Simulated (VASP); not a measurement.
Level of theory: PBEsol GGA, VASP's PBE PAW potentials (set 64) (plane waves; VASP 6.6.1).

VASP input:

### INCAR
```
! general
SYSTEM  = Pt3Ti
PREC    = Accurate
ENCUT   = 500
LREAL   = .FALSE.
LASPH   = .TRUE.

! electronic loop
EDIFF   = 1E-6
NELM    = 100
ALGO    = Normal
LMAXMIX = 6

! smearing
ISMEAR  = 1
SIGMA   = 0.1

! functional
GGA     = PS

! ions
IBRION  = 2
NSW     = 40
ISIF    = 3
EDIFFG  = -0.02
PSTRESS = 100

! output
LWAVE   = .FALSE.
LCHARG  = .FALSE.
```

**KPOINTS**
```
Automatic mesh
0
Gamma
8 8 8
0 0 0
```

### POSCAR
```
Pt3Ti
1.0
  3.8540065020   0.0000000000   0.0000000000
  0.0000000000   3.8540065020   0.0000000000
  0.0000000000   0.0000000000   3.8540065020
Ti Pt
1 3
Cart
  0.0000000000   0.0000000000   0.0000000000
  0.0000000000   1.9270032510   1.9270032510
  1.9270032510   0.0000000000   1.9270032510
  1.9270032510   1.9270032510   0.0000000000
```

POTCAR, in this order: Ti_sv Pt (PBE.64 set). Program: vasp_std.

Unless said otherwise, spin-orbit coupling is left out, though it shifts the bands of the heavy elements here.

**Question.** What does the run give for the energy per atom (σ→0), pressure, band gap (on the k-mesh)?

**Answer.** 
```yaml
energy per atom (σ→0): -8174 meV/atom
band gap (on the k-mesh): none (metal, semimetal or under 0.01 eV)
pressure: 9.89 GPa
```

OSZICAR:
```
...
DAV:  11    -0.326961545022E+02   -0.24831E-02   -0.10491E-02  2363   0.832E-01    0.499E-01
DAV:  12    -0.326940821701E+02    0.20723E-02   -0.12543E-02  2392   0.689E-01    0.826E-02
DAV:  13    -0.326940675799E+02    0.14590E-04   -0.28176E-04  1957   0.125E-01    0.238E-02
DAV:  14    -0.326940797013E+02   -0.12121E-04   -0.18506E-04  2489   0.101E-01    0.426E-02
DAV:  15    -0.326940655826E+02    0.14119E-04   -0.33172E-05  2452   0.440E-02    0.165E-02
DAV:  16    -0.326940631308E+02    0.24518E-05   -0.15428E-05  2461   0.258E-02    0.202E-03
DAV:  17    -0.326940632194E+02   -0.88624E-07   -0.51692E-07   978   0.564E-03
   1 F= -.29121115E+02 E0= -.29121268E+02  d E =-.291211E+02
```

The compound is Pt3Ti in the L1_2 structure. It was relaxed first under an external pressure of 10 GPa.
